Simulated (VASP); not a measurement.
Data:

```
CELL_PARAMETERS angstrom
      0.00000     2.10472     2.10472
      2.10472     0.00000     2.10472
      2.10472     2.10472     0.00000
ATOMIC_POSITIONS crystal
  Be 0.25000 0.25000 0.25000
  Be 0.75000 0.75000 0.75000
  C  0.00000 0.00000 0.00000
```

The numbers are results of PBE GGA with D3 dispersion (zero damping), VASP's PBE PAW potentials (set 64) (plane waves; VASP), not measurements. Run with 520 eV cut-off, 9×9×9 Γ-centred mesh, Gaussian smearing of 0.050 eV, potentials Be C.

### Question
Give the stress tensor in GPa (positive for a compressed cell).

### Answer

```
14.57   0.00   0.00
 0.00  14.57   0.00
 0.00   0.00  14.57
```
The pressure is its mean diagonal, 14.57 GPa.

The compound is Be2C in the antifluorite structure. This cell is one point of a volume scan, at 0.94 of the reference volume.
